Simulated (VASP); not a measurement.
All values below come from PBEsol GGA, VASP's PBE PAW potentials (set 64) (plane waves; VASP).

VASP ran on this input.

INCAR:
```
# general
SYSTEM  = ZnCl2
PREC    = Accurate
ENCUT   = 300
LREAL   = .False.
LASPH   = .True.

# electronic loop
EDIFF   = 1E-6
NELM    = 100
ALGO    = Normal
LMAXMIX = 4

# smearing
ISMEAR  = 0
SIGMA   = 0.01

# functional
GGA     = PS

# ions
ISIF    = 2

# output
LWAVE   = .False.
LCHARG  = .False.
```

**POSCAR**
```
ZnCl2
1
   -2.8630230000     2.8630230000     5.0571720000
    2.8630230000    -2.8630230000     5.0571720000
    2.8630230000     2.8630230000    -5.0571720000
Zn Cl
2 4
Direct
  0.7468450000   0.2551760000   0.4993170000
  0.0084590000  -0.0048370000   0.0046480000
  0.0915110000   0.1299210000   0.4786850000
  0.8805610000   0.3556260000   0.9759870000
  0.6431160000   0.6235480000   0.5129530000
  0.3795080000   0.8905660000   0.0284100000
```

File KPOINTS:
```
Automatic mesh
0
G
5 5 5
0 0 0
```

POTCAR, in this order: Zn Cl (PBE.64 set). Program: vasp_std.

The run wrote:

File OSZICAR:
```
       N       E                     dE             d eps       ncg     rms          rms(c)
DAV:   1     0.350772666549E+03    0.35077E+03   -0.17785E+04  3906   0.114E+03
DAV:   2     0.197604437242E+02   -0.33101E+03   -0.32309E+03  4801   0.300E+02
DAV:   3    -0.179552070880E+02   -0.37716E+02   -0.37586E+02  4648   0.112E+02
DAV:   4    -0.187521980468E+02   -0.79699E+00   -0.79618E+00  4592   0.189E+01
DAV:   5    -0.187680685375E+02   -0.15870E-01   -0.15869E-01  4655   0.253E+00    0.100E+01
DAV:   6    -0.177716156004E+02    0.99645E+00   -0.18276E+00  6507   0.498E+01    0.782E+00
DAV:   7    -0.177682385867E+02    0.33770E-02   -0.21012E+00  4896   0.851E+00    0.338E+00
DAV:   8    -0.177506887379E+02    0.17550E-01   -0.35330E-01  5388   0.920E+00    0.972E-01
DAV:   9    -0.177462116648E+02    0.44771E-02   -0.52881E-02  5389   0.598E+00    0.243E-01
DAV:  10    -0.177471115917E+02   -0.89993E-03   -0.87613E-03  4585   0.899E-01    0.107E-01
DAV:  11    -0.177473738719E+02   -0.26228E-03   -0.97102E-04  5693   0.639E-01    0.547E-02
DAV:  12    -0.177475293452E+02   -0.15547E-03   -0.49106E-04  5345   0.295E-01    0.348E-02
DAV:  13    -0.177475222682E+02    0.70770E-05   -0.99617E-05  5231   0.180E-01    0.257E-02
DAV:  14    -0.177475253425E+02   -0.30743E-05   -0.19475E-05  5559   0.605E-02    0.972E-03
DAV:  15    -0.177475259473E+02   -0.60478E-06   -0.60130E-06  4655   0.160E-02
   1 F= -.17747526E+02 E0= -.17747526E+02  d E =-.571518E-14
```

**OUTCAR**
```
------------------------ aborting loop because EDIFF is reached ----------------------------------------
  FORCE on cell =-STRESS in cart. coord.  units (eV):
  Direction    XX          YY          ZZ          XY          YZ          ZX
  --------------------------------------------------------------------------------------
  Total       -2.6161006     -2.6385005     -2.3880420     -0.2521804      0.4500851     -0.5715460
  in kB      -25.2782865    -25.4947279    -23.0746521     -2.4367141      4.3489844     -5.5226101
  external PRESSURE =     -24.6158888 kB  Pullay stress =       0.0000000 kB
  volume of cell :      165.81
      direct lattice vectors                 reciprocal lattice vectors
    -2.863023000  2.863023000  5.057172000     0.000000000  0.174640581  0.098869487
     2.863023000 -2.863023000  5.057172000     0.174640581  0.000000000  0.098869487
     2.863023000  2.863023000 -5.057172000     0.174640581  0.174640581  0.000000000
  FREE ENERGIE OF THE ION-ELECTRON SYSTEM (eV)
  ---------------------------------------------------
  free  energy   TOTEN  =       -17.7475259473 eV

  energy  without entropy=      -17.7475259473  energy(sigma->0) =      -17.74752595
```
(Selected blocks of OUTCAR.)

At this cut-off the stress carries a Pulay error, which pulls relaxed volumes low.

The structure comes from a computed database's ZnCl2 entry (I-42d); how it stands against other phases isn't given here. The cell was not relaxed at this level, atoms are displaced from their ideal sites.
